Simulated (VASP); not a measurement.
# A VASP study of GeRh (r2SCAN + rVV10): structure first, properties next, part 2 of 8

Aim: relax GeRh, then compute properties on the relaxed cell. The start is a computed cell from the Materials Project.

VASP 6.6.1; r2SCAN with rVV10; plane waves and PAW (Ge_d, Rh_pv).

So far: The structure; Full relaxation (r2SCAN + rVV10).

### Step 2. Full relaxation (r2SCAN + rVV10) (continued)

Parts of OUTCAR (step 2):

```text
ion  position               nearest neighbor table
   1  0.166  0.334  0.666-   5 2.42   6 2.47   7 2.47   8 2.47   7 2.90   6 2.90   8 2.90
   2  0.334  0.666  0.166-   6 2.42   5 2.47   7 2.47   8 2.47   5 2.90   8 2.90   7 2.90
   3  0.666  0.166  0.334-   7 2.42   6 2.47   5 2.47   8 2.47   5 2.90   8 2.90   6 2.90
   4  0.834  0.834  0.834-   8 2.42   6 2.47   7 2.47   5 2.47   7 2.90   6 2.90   5 2.90
   5  0.882  0.618  0.382-   1 2.42   2 2.47   3 2.47   4 2.47   3 2.90   2 2.90   4 2.90   8 3.01
                             6 3.01   6 3.01   8 3.01   7 3.01   7 3.01
   6  0.618  0.382  0.882-   2 2.42   1 2.47   3 2.47   4 2.47   1 2.90   4 2.90   3 2.90   8 3.01
                             5 3.01   5 3.01   7 3.01   7 3.01   8 3.01
   7  0.382  0.882  0.618-   3 2.42   2 2.47   1 2.47   4 2.47   1 2.90   4 2.90   2 2.90   8 3.01
                             8 3.01   5 3.01   6 3.01   6 3.01   5 3.01
   8  0.118  0.118  0.118-   4 2.42   2 2.47   3 2.47   1 2.47   3 2.90   2 2.90   1 2.90   5 3.01
                             6 3.01   7 3.01   7 3.01   5 3.01   6 3.01

  LATTYP: Found a simple cubic cell.
 ALAT       =     4.9083890300

 Subroutine GETGRP returns: Found 12 space group operations
 (whereof  3 operations were pure point group operations)

The static configuration has the point symmetry C_3 .
 The point group associated with its full space group is T   .

 Found     11 irreducible k-points:

   k-points           NKPTS =     11   k-points in BZ     NKDIM =     11   number of bands    NBANDS=     71

   dimension x,y,z NGX =    32 NGY =   32 NGZ =   32
   dimension x,y,z NGXF=    64 NGYF=   64 NGZF=   64

   ENCUT  =  410.0 eV  30.13 Ry    5.49 a.u.   8.10  8.10  8.10*2*pi/ulx,y,z

   NELECT =     116.0000    total number of electrons

 k-points in reciprocal lattice and weights: Automatic mesh
   0.00000000  0.00000000  0.00000000       0.008
   0.20000000  0.00000000  0.00000000       0.048
   0.40000000  0.00000000  0.00000000       0.048
   0.20000000  0.20000000  0.00000000       0.096
   0.40000000  0.20000000  0.00000000       0.096
  -0.20000000  0.40000000  0.00000000       0.096
   0.40000000  0.40000000  0.00000000       0.096
   0.20000000  0.20000000  0.20000000       0.064
   0.40000000  0.20000000  0.20000000       0.192
   0.40000000  0.40000000  0.20000000       0.192
   0.40000000  0.40000000  0.40000000       0.064

 average (electrostatic) potential at core
       1 -74.1218       2 -74.1218       3 -74.1218       4 -74.1218       5 -76.9224
       6 -76.9224       7 -76.9224       8 -76.9224

 E-fermi :  10.4418

 k-point     1 :       0.0000    0.0000    0.0000
  band No.  band energies     occupation
    ...
     55       9.2180      2.00000
     56       9.2180      2.00000
     57      10.2434      2.00000
     58      10.2434      2.00000
     59      10.2434      2.00000
     60      12.6405      0.00000
     61      12.6405      0.00000
     62      12.6405      0.00000
     63      14.0195      0.00000
     64      14.0195      0.00000
    ...

 k-point     2 :       0.2000    0.0000    0.0000
  band No.  band energies     occupation
    ...
     54       8.9944      2.00000
     55       9.1495      2.00000
     56       9.6637      2.00000
     57       9.8903      2.00000
     58      10.1207      2.00000
     59      11.1527      0.00000
     60      12.1059      0.00000
     61      12.4594      0.00000
     62      12.7029      0.00000
     63      13.1625      0.00000
    ...

 k-point     3 :       0.4000    0.0000    0.0000
  band No.  band energies     occupation
    ...
     54       8.7939      2.00000
     55       9.3457      2.00000
     56       9.4919      2.00000
     57       9.7679      2.00000
     58       9.8345      2.00000
     59      11.6572      0.00000
     60      11.9329      0.00000
     61      11.9844      0.00000
     62      12.2921      0.00000
     63      13.6772      0.00000
    ...

  Total       -0.0008875     -0.0008875     -0.0008875      0.0000000     -0.0000000      0.0000000
  in kB       -0.0123539     -0.0123539     -0.0123539      0.0000000     -0.0000000      0.0000000
  external PRESSURE =      -0.0123539 kB  Pullay stress =       0.0000000 kB

  energy-cutoff  :      410.00
  volume of cell :      115.10
      direct lattice vectors                 reciprocal lattice vectors
     4.864378985  0.000000000 -0.000000000     0.205576088 -0.000000000  0.000000000
     0.000000000  4.864378985 -0.000000000    -0.000000000  0.205576088 -0.000000000
    -0.000000000  0.000000000  4.864378985     0.000000000  0.000000000  0.205576088

 POSITION                                       TOTAL-FORCE (eV/Angst)
 -----------------------------------------------------------------------------------
      0.79586      1.63633      3.22805        -0.001149      0.001149     -0.001149
      1.63633      3.22805      0.79586         0.001149     -0.001149     -0.001149
      3.22805      0.79586      1.63633        -0.001149     -0.001149      0.001149
      4.06852      4.06852      4.06852         0.001149      0.001149      0.001149
      4.25731      3.03926      1.82512        -0.005249      0.005249     -0.005249
      3.03926      1.82512      4.25731         0.005249     -0.005249     -0.005249
      1.82512      4.25731      3.03926        -0.005249     -0.005249      0.005249
      0.60707      0.60707      0.60707         0.005249      0.005249      0.005249
 -----------------------------------------------------------------------------------
    total drift:                               -0.000002      0.000001     -0.000000

  FREE ENERGIE OF THE ION-ELECTRON SYSTEM (eV)
  ---------------------------------------------------
  free  energy   TOTEN  =      -153.3329146494 eV

  energy  without entropy=     -153.3311062159  energy(sigma->0) =     -153.33201043

 reached required accuracy - stopping structural energy minimisation

 total charge
# of ion       s       p       d       tot
------------------------------------------
    1        1.097   1.187  10.120  12.404
    2        1.097   1.187  10.120  12.404
    3        1.097   1.187  10.120  12.404
    4        1.097   1.187  10.120  12.404
    5        0.330   6.291   7.347  13.968
    6        0.330   6.291   7.347  13.968
    7        0.330   6.291   7.347  13.968
    8        0.330   6.291   7.347  13.968
--------------------------------------------------
tot          5.711  29.912  69.866 105.488

[... 3 further parts left out ...]
```

CONTCAR:

```
GeRh
   1.00000000000000
     4.8643789847533778    0.0000000000000000   -0.0000000000000000
     0.0000000000000000    4.8643789847533778   -0.0000000000000000
    -0.0000000000000000    0.0000000000000000    4.8643789847533778
  Ge              Rh
     4     4
Direct
     0.1636097980839464    0.3363902019160536    0.6636097980839465
     0.3363902019160536    0.6636097980839465    0.1636097980839464
     0.6636097980839465    0.1636097980839464    0.3363902019160536
     0.8363902019160535    0.8363902019160535    0.8363902019160535
     0.8752009969108333    0.6247990030891667    0.3752009969108334
     0.6247990030891667    0.3752009969108334    0.8752009969108333
     0.3752009969108334    0.8752009969108333    0.6247990030891667
     0.1247990030891666    0.1247990030891666    0.1247990030891666
```

The k-mesh is coarse for a metal. The PAW data sets were made with PBE, which is usual practice but a small mismatch for other functionals. The run keeps the 12 symmetry operations of its start, so it cannot find a distortion of lower symmetry.

The steps of the relaxation:

```csv
step,energy less that of the first step (eV),largest force (eV/Å),pressure (GPa),volume (Å³)
1,0.0000,0.0435,-2.62,118.25
2,0.0229,0.3046,4.80,114.16
3,-0.0134,0.1132,0.02,116.68
4,-0.0164,0.1099,0.03,116.53
5,-0.0223,0.1030,0.04,116.06
6,-0.0222,0.2264,0.18,115.15
7,-0.0242,0.1393,0.12,115.60
8,-0.0266,0.1055,-0.09,115.56
9,-0.0292,0.0299,-0.55,115.46
10,-0.0297,0.0232,0.45,114.83
11,-0.0299,0.0112,0.08,115.06
12,-0.0299,0.0112,0.01,115.08
13,-0.0300,0.0103,0.13,115.07
14,-0.0299,0.0018,-0.19,115.20
15,-0.0300,0.0091,0.00,115.10
```

```csv
"conventional cell, symmetrised",before,after,change
a (Å),4.908,4.864,-0.9 %
b (Å),4.908,4.864,-0.9 %
c (Å),4.908,4.864,-0.9 %
volume (Å³/atom),14.78,14.39,-2.7 %
```

The atoms that moved most (Å, as changes of fractional coordinates times the final cell):

| atom | dx | dy | dz | length |
| --- | --- | --- | --- | --- |
| Rh6 | 0.034 | -0.034 | -0.034 | 0.059 |
| Rh5 | -0.034 | 0.034 | -0.034 | 0.059 |
| Rh7 | -0.034 | -0.034 | 0.034 | 0.059 |
| Rh8 | 0.034 | 0.034 | 0.034 | 0.059 |
| Ge4 | 0.013 | 0.013 | 0.013 | 0.023 |
| Ge3 | -0.013 | -0.013 | 0.013 | 0.023 |
| Ge1 | -0.013 | 0.013 | -0.013 | 0.023 |
| Ge2 | 0.013 | -0.013 | -0.013 | 0.023 |

The relaxed structure:

```xyz
8
Lattice="4.8644 0.0000 0.0000 0.0000 4.8644 0.0000 0.0000 0.0000 4.8644" Properties=species:S:1:pos:R:3 pbc="T T T"
Ge    0.7959    1.6363    3.2280
Ge    1.6363    3.2280    0.7959
Ge    3.2280    0.7959    1.6363
Ge    4.0685    4.0685    4.0685
Rh    4.2573    3.0393    1.8251
Rh    3.0393    1.8251    4.2573
Rh    1.8251    4.2573    3.0393
Rh    0.6071    0.6071    0.6071
```

This step gave:

* electrons: 116
* bands: 71
* irreducible k-points: 11
* symmetry operations: 12
* free energy (TOTEN): -153.3329 eV
* energy at zero smearing: -153.3320 eV
* Fermi energy: 10.44 eV
* pressure: -0.001235 GPa
* metallic: yes
* SCF cycles over all ionic steps: 130

It ends with a largest force of 0.009 eV/Å and a pressure of 0.00 GPa.

### Step 3. Second relaxation

The basis stayed that of the start cell while the cell moved. A rerun from the cell reached resets it; the error of the finite cutoff stays.

Input file INCAR:

```
SYSTEM = GeRh
PREC = Accurate
ENCUT = 410
EDIFF = 1E-06
NELM = 100
ISMEAR = 0
SIGMA = 0.05
LREAL = .FALSE.
ALGO = Normal
METAGGA = R2SCAN
LUSE_VDW = .TRUE.
IVDW_NL = 2
BPARAM = 11.95
CPARAM = 0.0093
LASPH = .TRUE.
NBANDS = 71
LORBIT = 11
LWAVE = .FALSE.
LCHARG = .FALSE.
KPAR = 4
IBRION = 2
NSW = 60
ISIF = 3
EDIFFG = -0.01
```

Input file POSCAR:

```
GeRh
1.0
    4.8643789848      0.0000000000      0.0000000000
    0.0000000000      4.8643789848      0.0000000000
    0.0000000000      0.0000000000      4.8643789848
Ge Rh
4 4
Direct
    0.1636097981      0.3363902019      0.6636097981
    0.3363902019      0.6636097981      0.1636097981
    0.6636097981      0.1636097981      0.3363902019
    0.8363902019      0.8363902019      0.8363902019
    0.8752009969      0.6247990031      0.3752009969
    0.6247990031      0.3752009969      0.8752009969
    0.3752009969      0.8752009969      0.6247990031
    0.1247990031      0.1247990031      0.1247990031
```

Input file KPOINTS:

```
Automatic mesh
0
Gamma
5 5 5
0 0 0
```

Potentials, in the order of the species: Ge_d and Rh_pv (PBE family, release 64).

The run is started by

```sh
$ mpirun -np 4 vasp_std
```

The program printed:

```text
[banner, memory and clock lines left out]
running    4 mpi-ranks, on    1 nodes
 distrk:  each k-point on    1 cores,    4 groups
 distr:  one band on    1 cores,    1 groups

 POSCAR found type information on POSCAR GeRh
 POSCAR found :  2 types and       8 ions
 [... a notice as in an earlier step ...]

 [... a notice as in an earlier step ...]

 LDA part: xc-table for (None), standard interpolation
 POSCAR, INCAR and KPOINTS ok, starting setup
 FFT: planning ... GRIDC
 FFT: planning ... GRID_SOFT
 FFT: planning ... GRID
 WAVECAR not read
 entering main loop
       N       E                     dE             d eps       ncg     rms          rms(c)
Total rVV10 correction in eV:      2.7129192   120.5192660
Total rVV10 correction in eV:      2.7129192   120.5192660
Total rVV10 correction in eV:      2.7129192   120.5192660
Total rVV10 correction in eV:      2.7129192   120.5192660
DAV:   1     0.151338276603E+04    0.15134E+04   -0.49326E+04  2214   0.392E+03
DAV:   2     0.954321747479E+02   -0.14180E+04   -0.13663E+04  1562   0.105E+03
DAV:   3    -0.160021686999E+03   -0.25545E+03   -0.24496E+03  1611   0.263E+02
DAV:   4    -0.176908107455E+03   -0.16886E+02   -0.16560E+02  1844   0.747E+01
DAV:   5    -0.177385613193E+03   -0.47751E+00   -0.47705E+00  1742   0.138E+01    0.258E+01
Total rVV10 correction in eV:      2.6414539   120.5192575
Total rVV10 correction in eV:      2.6414539   120.5192575
Total rVV10 correction in eV:      2.6414539   120.5192575
Total rVV10 correction in eV:      2.6414539   120.5192575
DAV:   6    -0.153802884843E+03    0.23583E+02   -0.21288E+01  1660   0.274E+01    0.722E+00
Total rVV10 correction in eV:      2.6545169   120.5192572
Total rVV10 correction in eV:      2.6545169   120.5192572
Total rVV10 correction in eV:      2.6545169   120.5192572
Total rVV10 correction in eV:      2.6545169   120.5192572
DAV:   7    -0.153325803745E+03    0.47708E+00   -0.20497E+00  1767   0.913E+00    0.523E+00
Total rVV10 correction in eV:      2.6402499   120.5192573
Total rVV10 correction in eV:      2.6402499   120.5192573
Total rVV10 correction in eV:      2.6402499   120.5192573
Total rVV10 correction in eV:      2.6402499   120.5192573
DAV:   8    -0.153321474093E+03    0.43297E-02   -0.18240E-01  1836   0.234E+00    0.194E+00
Total rVV10 correction in eV:      2.6322838   120.5192573
Total rVV10 correction in eV:      2.6322838   120.5192573
Total rVV10 correction in eV:      2.6322838   120.5192573
Total rVV10 correction in eV:      2.6322838   120.5192573
DAV:   9    -0.153316003541E+03    0.54706E-02   -0.56422E-02  1765   0.168E+00    0.198E-01
Total rVV10 correction in eV:      2.6317407   120.5192573
Total rVV10 correction in eV:      2.6317407   120.5192573
Total rVV10 correction in eV:      2.6317407   120.5192573
Total rVV10 correction in eV:      2.6317407   120.5192573
DAV:  10    -0.153316946703E+03   -0.94316E-03   -0.42259E-03  1924   0.544E-01    0.934E-02
Total rVV10 correction in eV:      2.6316051   120.5192573
Total rVV10 correction in eV:      2.6316051   120.5192573
Total rVV10 correction in eV:      2.6316051   120.5192573
Total rVV10 correction in eV:      2.6316051   120.5192573
DAV:  11    -0.153317113188E+03   -0.16649E-03   -0.53882E-04  1878   0.133E-01    0.449E-02
Total rVV10 correction in eV:      2.6318219   120.5192573
Total rVV10 correction in eV:      2.6318219   120.5192573
Total rVV10 correction in eV:      2.6318219   120.5192573
Total rVV10 correction in eV:      2.6318219   120.5192573
DAV:  12    -0.153317090000E+03    0.23189E-04   -0.62317E-05  1858   0.662E-02    0.122E-02
Total rVV10 correction in eV:      2.6318844   120.5192573
Total rVV10 correction in eV:      2.6318844   120.5192573
Total rVV10 correction in eV:      2.6318844   120.5192573
Total rVV10 correction in eV:      2.6318844   120.5192573
DAV:  13    -0.153317085754E+03    0.42458E-05   -0.10313E-05  1767   0.246E-02    0.509E-03
Total rVV10 correction in eV:      2.6318675   120.5192573
Total rVV10 correction in eV:      2.6318675   120.5192573
Total rVV10 correction in eV:      2.6318675   120.5192573
Total rVV10 correction in eV:      2.6318675   120.5192573
DAV:  14    -0.153317088011E+03   -0.22576E-05   -0.10885E-06   994   0.896E-03    0.115E-03
Total rVV10 correction in eV:      2.6318749   120.5192573
Total rVV10 correction in eV:      2.6318749   120.5192573
Total rVV10 correction in eV:      2.6318749   120.5192573
Total rVV10 correction in eV:      2.6318749   120.5192573
DAV:  15    -0.153317086975E+03    0.10360E-05   -0.38625E-07   893   0.363E-03    0.586E-04
Total rVV10 correction in eV:      2.6318781   120.5192573
Total rVV10 correction in eV:      2.6318781   120.5192573
Total rVV10 correction in eV:      2.6318781   120.5192573
Total rVV10 correction in eV:      2.6318781   120.5192573
DAV:  16    -0.153317087053E+03   -0.77875E-07   -0.74655E-08   865   0.205E-03
Total rVV10 correction in eV:      2.6318760   120.5192573
Total rVV10 correction in eV:      2.6318760   120.5192573
Total rVV10 correction in eV:      2.6318760   120.5192573
Total rVV10 correction in eV:      2.6318760   120.5192573
Total rVV10 correction in eV:      2.6318771   120.5192573
Total rVV10 correction in eV:      2.6318771   120.5192573
Total rVV10 correction in eV:      2.6318771   120.5192573
Total rVV10 correction in eV:      2.6318771   120.5192573
   1 F= -.15331709E+03 E0= -.15331618E+03  d E =-.153317E+03
 curvature:   0.00 expect dE= 0.000E+00 dE for cont linesearch  0.000E+00
 trial: gam= 0.00000 g(F)=  0.147E-04 g(S)=  0.576E-04 ort = 0.000E+00 (trialstep = 0.100E+01)
 search vector abs. value=  0.723E-04
 reached required accuracy - stopping structural energy minimisation
```

The job ended after 1.8 min (4 MPI ranks of Intel Xeon Platinum 8488C (Sapphire Rapids), shared host; peak memory 1.4 GiB; 7 min of CPU time).

From OUTCAR (step 3):

```text
  LATTYP: Found a simple cubic cell.
 ALAT       =     4.8643789848

 Found     11 irreducible k-points:

   ENCUT  =  410.0 eV  30.13 Ry    5.49 a.u.   8.03  8.03  8.03*2*pi/ulx,y,z

   NELECT =     116.0000    total number of electrons

 E-fermi :  10.4419

 k-point     1 :       0.0000    0.0000    0.0000
  band No.  band energies     occupation
    ...
     55       9.2180      2.00000
     56       9.2180      2.00000
     57      10.2436      2.00000
     58      10.2436      2.00000
     59      10.2436      2.00000
     60      12.6405      0.00000
     61      12.6405      0.00000
     62      12.6405      0.00000
     63      14.0196      0.00000
     64      14.0196      0.00000
    ...

 k-point     2 :       0.2000    0.0000    0.0000
  band No.  band energies     occupation
    ...
     54       8.9944      2.00000
     55       9.1495      2.00000
     56       9.6637      2.00000
     57       9.8904      2.00000
     58      10.1208      2.00000
     59      11.1527      0.00000
     60      12.1059      0.00000
     61      12.4594      0.00000
     62      12.7029      0.00000
     63      13.1625      0.00000
    ...

  Total       -0.0564065     -0.0564065     -0.0564065      0.0000000     -0.0000000      0.0000000
  in kB       -0.7851586     -0.7851586     -0.7851586      0.0000000     -0.0000000      0.0000000
  external PRESSURE =      -0.7851586 kB  Pullay stress =       0.0000000 kB

  energy-cutoff  :      410.00
  volume of cell :      115.10
      direct lattice vectors                 reciprocal lattice vectors
     4.864378985  0.000000000  0.000000000     0.205576088  0.000000000  0.000000000
     0.000000000  4.864378985  0.000000000     0.000000000  0.205576088  0.000000000
     0.000000000  0.000000000  4.864378985     0.000000000  0.000000000  0.205576088

 POSITION                                       TOTAL-FORCE (eV/Angst)
 -----------------------------------------------------------------------------------
      0.79586      1.63633      3.22805        -0.000896      0.000896     -0.000896
      1.63633      3.22805      0.79586         0.000896     -0.000896     -0.000896
      3.22805      0.79586      1.63633        -0.000896     -0.000896      0.000896
      4.06852      4.06852      4.06852         0.000896      0.000896      0.000896
      4.25731      3.03926      1.82512        -0.004959      0.004959     -0.004959
      3.03926      1.82512      4.25731         0.004959     -0.004959     -0.004959
      1.82512      4.25731      3.03926        -0.004959     -0.004959      0.004959
      0.60707      0.60707      0.60707         0.004959      0.004959      0.004959
 -----------------------------------------------------------------------------------
    total drift:                               -0.000002      0.000001     -0.000000

  FREE ENERGIE OF THE ION-ELECTRON SYSTEM (eV)
  ---------------------------------------------------
  free  energy   TOTEN  =      -153.3170870533 eV

  energy  without entropy=     -153.3152805416  energy(sigma->0) =     -153.31618380

 total charge
# of ion       s       p       d       tot
------------------------------------------
    1        1.097   1.187  10.119  12.404
    2        1.097   1.187  10.119  12.404
    3        1.097   1.187  10.119  12.404
    4        1.097   1.187  10.119  12.404
    5        0.330   6.291   7.347  13.968
    6        0.330   6.291   7.347  13.968
    7        0.330   6.291   7.347  13.968
    8        0.330   6.291   7.347  13.968
--------------------------------------------------
tot          5.711  29.912  69.865 105.488

[... 6 parts as in an earlier step ...]

[... 6 further parts left out ...]
```

CONTCAR:

```
GeRh
   1.00000000000000
     4.8643789848000001    0.0000000000000000    0.0000000000000000
     0.0000000000000000    4.8643789848000001    0.0000000000000000
     0.0000000000000000    0.0000000000000000    4.8643789848000001
  Ge              Rh
     4     4
Direct
     0.1636097980999978    0.3363902019000022    0.6636097980999978
     0.3363902019000022    0.6636097980999978    0.1636097980999978
     0.6636097980999978    0.1636097980999978    0.3363902019000022
     0.8363902019000022    0.8363902019000022    0.8363902019000022
     0.8752009968999985    0.6247990031000015    0.3752009968999985
     0.6247990031000015    0.3752009968999985    0.8752009968999985
     0.3752009968999985    0.8752009968999985    0.6247990031000015
     0.1247990031000015    0.1247990031000015    0.1247990031000015
```

Little changed from the start: no atom moved by 0.005 Å and no cell edge by 0.1 %.

Numbers from this step:

```yaml
free_energy_toten: -153.3171 eV
energy_at_zero_smearing: -153.3162 eV
pressure: -0.07852 GPa
scf_cycles_over_all_ionic_steps: 16
```

It ends with a largest force of 0.009 eV/Å and a pressure of -0.08 GPa. The volume moved by under 0.01 %: the run met its threshold at the first step.

(Part 2 of 8 ends here.)

[Lines on the potential files, build, host, timing and source positions are cut from VASP's logs without a mark.]

[Logs are printed without paths, hosts, clocks, repeated set-up lines and the standing remarks that a program may print on its own settings, such as how far it seeks lower states.]

[Hosts, paths, dates, database ids (printed as entryN), source tags and the programs' standing remarks are cut or masked in the printed files.]

[A measured line is paired with the nearest computed mode of its activity, which favours agreement.]

[In band tables of VASP the shares of atoms and orbitals are scaled to a sum of 1 inside the atoms' spheres.]
